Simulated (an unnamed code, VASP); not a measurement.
**Two plane-wave programs on ZnSiH**

File POSCAR:

```
ZnSiH
1.0
    3.6581490000      0.0000000000      0.0000000000
   -1.8290740000      3.1680510000      0.0000000000
    0.0000000000      0.0000000000      5.9084490000
Zn H Si
2 2 2
Direct
    0.0000000000      0.0000000000      0.5000000000
    0.0000000000      0.0000000000      0.0000000000
    0.6667000000      0.3333000000      0.2158000000
    0.6666000000      0.3333000000      0.7842000000
    0.3333000000      0.6667000000      0.2970000000
    0.3334000000      0.6667000000      0.7030000000
```

The input INCAR.step1:

```
ALGO = Normal
EDIFF = 1E-5
ENCUT = 520
GGA = PE
ISIF = 2
ISMEAR = -1
LASPH = T
LREAL = F
LWAVE = T
NBANDS = 26
NELM = 100
PREC = Accurate
SIGMA = 0.013
```

The input INCAR.step2:

```
AEXX = 0.25
ALGO = Normal
EDIFF = 1E-6
ENCUT = 520
GGA = PE
HFRCUT = -1
ISIF = 2
ISMEAR = -1
ISTART = 1
LASPH = T
LCHARG = T
LELF = T
LHFCALC = T
LREAL = F
LVHAR = T
LWAVE = F
NBANDS = 26
NELM = 100
PREC = Accurate
PRECFOCK = Fast
SIGMA = 0.013
```

Contents of KPOINTS:

```
k-points
0
Gamma
  4 4 2
```

Input for the unnamed code:

```yaml
crystal:
  lattice:
    - [3.658149, 0.0, 0.0]
    - [-1.829074, 3.168051, 0.0]
    - [0.0, 0.0, 5.908449]
  atoms:
    - { symbol: Zn, position: [0.0, 0.0, 0.5] }
    - { symbol: H, position: [0.6667, 0.3333, 0.2158] }
    - { symbol: H, position: [0.6666, 0.3333, 0.7842] }
    - { symbol: Zn, position: [0.0, 0.0, 0.0] }
    - { symbol: Si, position: [0.3333, 0.6667, 0.297] }
    - { symbol: Si, position: [0.3334, 0.6667, 0.703] }
  symmetry: { tolerance: 0.0003 }
kpoints:
  mp_grid: { grid: [4, 4, 2], shift: [0, 0, 0] }
magnetization:
  spin_polarized: false
scf:
  occupations: { method: fermi_dirac, width: 0.013 }
hamiltonian:
  pseudopotentials: { kind: paw }
  xc: pbe0
basis:
  ecutwfc: 420
  fft_grid_basis: typed
output:
  forces: true
  stress: true
  eigenvalues: true
  bader: true
  populations: true
  elf: true
  write_potential: true
  volumetric_format: npy
  dos:
    e_range: [-12, 8]
    de: 0.05
    projected: { site_lists: { H: [H], Si: [Si], Zn: [Zn] } }
```

The cell was built by a generator and needn't be a form met in nature.

Alike in both runs: task single point; functional PBE0; k mesh 4 × 4 × 2; occupations fermi-dirac, width 0.013 eV; no spin polarisation.

|  | VASP | unnamed code |
| --- | --- | --- |
| version | VASP 6.6.1 | unnamed code |
| potentials or method | VASP PAW PBE potentials, release 64 (Zn, H, Si) | PAW plane waves |
| plane-wave cutoff (eV) | 520 | 420 |
| valence electrons in the cell | 34 | 34 |

```csv
,VASP,unnamed code,unnamed code less VASP
pressure (GPa),6.4,7.2,+0.74
largest component of the traceless stress (GPa),3.37,3.39,+0.024
rms of the force components (eV/Å),0.214,0.211,-0.0038
```

The unnamed code warned: «filled_band_counts_differ_across_k_points».

Caveats: the k mesh is coarse (spacing up to 0.53 Å⁻¹), so the values aren't converged, least of all with exact exchange; the PAW data sets were made with another functional, which shifts forces and pressure a little (VASP).
